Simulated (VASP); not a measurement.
Method: optB86b-vdW, VASP's PBE PAW potentials (set 64) (plane waves; VASP 6.6.1).

VASP input:

INCAR:
```
AGGAC = 0.0
ALGO = Normal
EDIFF = 1E-7
ENCUT = 520
GGA = MK
ICHARG = 11
ISMEAR = 0
LASPH = .True.
LCHARG = .False.
LMAXMIX = 4
LORBIT = 11
LREAL = .False.
LUSE_VDW = .True.
LWAVE = .False.
NELM = 100
PARAM1 = 0.1234
PARAM2 = 1.0
PREC = Accurate
SIGMA = 0.05
SYSTEM = ZnF2
```

**POSCAR**
```
ZnF2
1
    4.7393453980     0.0000000000     0.0000000000
    0.0000000000     4.7393453980     0.0000000000
    0.0000000000     0.0000000000     3.1631049092
Zn F
2 4
Direct
  0.0000000000   0.0000000000   0.0000000000
  0.5000000000   0.5000000000   0.5000000000
  0.3030308485   0.3030308485   0.0000000000
  0.8030308485   0.1969691515   0.5000000000
  0.1969691515   0.8030308485   0.5000000000
  0.6969691515   0.6969691515   0.0000000000
```

**KPOINTS**
```
k-points along high-symmetry lines
10
Line-mode
Reciprocal
  0.000000   0.000000   0.000000 ! GAMMA
  0.000000   0.500000   0.000000 ! X

  0.000000   0.500000   0.000000 ! X
  0.500000   0.500000   0.000000 ! M

  0.500000   0.500000   0.000000 ! M
  0.000000   0.000000   0.000000 ! GAMMA

  0.000000   0.000000   0.000000 ! GAMMA
  0.000000   0.000000   0.500000 ! Z

  0.000000   0.000000   0.500000 ! Z
  0.000000   0.500000   0.500000 ! R

  0.000000   0.500000   0.500000 ! R
  0.500000   0.500000   0.500000 ! A

  0.500000   0.500000   0.500000 ! A
  0.000000   0.000000   0.500000 ! Z

  0.000000   0.500000   0.000000 ! X
  0.000000   0.500000   0.500000 ! R

  0.500000   0.500000   0.000000 ! M
  0.500000   0.500000   0.500000 ! A
```

POTCAR, in this order: Zn F (PBE.64 set). Program: vasp_std. Read from the step before: CHGCAR.

The run wrote:

**OSZICAR**
```
       N       E                     dE             d eps       ncg     rms          rms(c)
DAV:   1     0.605656555861E+03    0.60566E+03   -0.27700E+04  5602   0.231E+03
DAV:   2     0.565597247494E+02   -0.54910E+03   -0.52763E+03  6242   0.544E+02
DAV:   3    -0.815262423916E+01   -0.64712E+02   -0.63801E+02  6532   0.189E+02
DAV:   4    -0.959428647509E+01   -0.14417E+01   -0.14402E+01  6231   0.315E+01
DAV:   5    -0.960757957713E+01   -0.13293E-01   -0.13292E-01  6546   0.279E+00
DAV:   6    -0.960778976710E+01   -0.21019E-03   -0.21018E-03  6315   0.311E-01
DAV:   7    -0.960779445417E+01   -0.46871E-05   -0.46871E-05  6483   0.404E-02
DAV:   8    -0.960779458453E+01   -0.13036E-06   -0.13031E-06  5960   0.599E-03
DAV:   9    -0.960779458849E+01   -0.39618E-08   -0.39957E-08  4581   0.960E-04
   1 F= -.96077946E+01 E0= -.96077946E+01  d E =-.541957E-15
```

**OUTCAR**
```
 val. band max:       -1.5522480513   @ k =   0.0000   0.0000   0.0000

 cond. band min:       1.9118599726   @ k =   0.0000   0.0000   0.0000



 k-point     1 :       0.0000    0.0000    0.0000
  band No.  band energies     occupation
      1     -23.1055      2.00000
      2     -22.3648      2.00000
      3     -22.3648      2.00000
      4     -22.3267      2.00000
      5      -7.5581      2.00000
      6      -6.7335      2.00000
      7      -5.9876      2.00000
      8      -5.9876      2.00000
      9      -5.9181      2.00000
     10      -4.7584      2.00000
     11      -4.7584      2.00000
     12      -4.6310      2.00000
     13      -4.6004      2.00000
     14      -4.5287      2.00000
     15      -4.4888      2.00000
     16      -4.4888      2.00000
     17      -4.4379      2.00000
     18      -4.0397      2.00000
     19      -3.4642      2.00000
     20      -3.1351      2.00000
     21      -2.9598      2.00000
     22      -2.9598      2.00000
     23      -2.6166      2.00000
     24      -1.8871      2.00000
     25      -1.8871      2.00000
     26      -1.5522      2.00000
     27       1.9119      0.00000
     28       7.6086      0.00000
     29       8.0807      0.00000
     30       8.0807      0.00000
     31      11.8911      0.00000

 k-point     2 :       0.0000    0.0556    0.0000
  band No.  band energies     occupation
      1     -23.1008      2.00000
      2     -22.3810      2.00000
      3     -22.3638      2.00000
      4     -22.3169      2.00000
      5      -7.5431      2.00000
      6      -6.7283      2.00000
      7      -5.9868      2.00000
      8      -5.9862      2.00000
      9      -5.9096      2.00000
     10      -4.8216      2.00000
     11      -4.8193      2.00000
     12      -4.6666      2.00000
     13      -4.5736      2.00000
     14      -4.5137      2.00000
     15      -4.4969      2.00000
     16      -4.4445      2.00000
     17      -4.3951      2.00000
     18      -4.0248      2.00000
...
```

The density is held fixed in this step, so its total energy and stress have no physical meaning.

The compound is ZnF2 in the rutile structure. It was relaxed first.
